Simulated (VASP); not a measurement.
A convergence study with VASP on MgB$_{2}$ (space group no. 191 when undisturbed): a few settings are varied, all else stays as given below, so the limit is that of these other settings. One atom is moved off its site, so that forces are finite.

```xyz
3
Lattice="1.5527 -2.6894 0.0000 1.5527 2.6894 0.0000 0.0000 0.0000 3.5376" Properties=species:S:1:pos:R:3 pbc="T T T"
Mg     0.0000     0.0000     0.0500
B      1.5527     0.8965     1.7688
B      1.5527    -0.8965     1.7688
```

All values below come from PBEsol GGA, VASP's PBE PAW potentials (set 64) (plane waves; VASP). The last row used: 400 eV cut-off, 17×17×13 Γ-centred mesh shifted by (0.5, 0.5, 0.5), Fermi-Dirac smearing of 0.10 eV, potentials Mg B.

| setting | E (eV/atom) | pressure (GPa) | largest force (eV/Å) | irreducible k-points |
|---|---|---|---|---|
| 2×2×2 mesh | -5.6666 | -6.43 | 0.260 | 2 |
| 3×3×2 mesh | -5.4936 | -5.19 | 0.267 | 4 |
| 3×3×3 mesh | (withheld) | (withheld) | (withheld) | 8 |
| 4×4×3 mesh | -5.4223 | -5.43 | 0.310 | 12 |
| 5×5×4 mesh | -5.3980 | -5.50 | 0.315 | 18 |
| 6×6×5 mesh | -5.3897 | -5.42 | 0.306 | 36 |
| 7×7×5 mesh | -5.3916 | -5.52 | 0.309 | 48 |
| 8×8×6 mesh | -5.3978 | -5.51 | 0.304 | 60 |
| 9×9×7 mesh | -5.3991 | -5.54 | 0.306 | 100 |
| 10×10×7 mesh | -5.3993 | -5.52 | 0.306 | 120 |
| 11×11×8 mesh | -5.3976 | -5.50 | 0.306 | 144 |
| 12×12×9 mesh | -5.3980 | -5.49 | 0.305 | 210 |
| 13×13×10 mesh | (withheld) | -5.51 | 0.305 | 245 |
| 14×14×11 mesh | -5.3987 | -5.50 | 0.305 | 336 |
| 16×16×12 mesh | -5.3981 | -5.50 | 0.305 | 432 |
| 17×17×13 mesh | -5.3982 | -5.51 | 0.305 | 567 |

Task: What belongs in the gaps?

Result: 
- 3×3×3 mesh, E (eV/atom): -5.4150
- 3×3×3 mesh, pressure (GPa): -5.18
- 3×3×3 mesh, largest force (eV/Å): 0.321
- 13×13×10 mesh, E (eV/atom): -5.3986

Left out are rungs that failed or repeat a setting and relaxations that didn't move; long series are thinned to 24 rows.

The structure is a typed MgB2 crystal (space group no. 191). The cell was not relaxed at this level, it is distorted from the ideal structure.
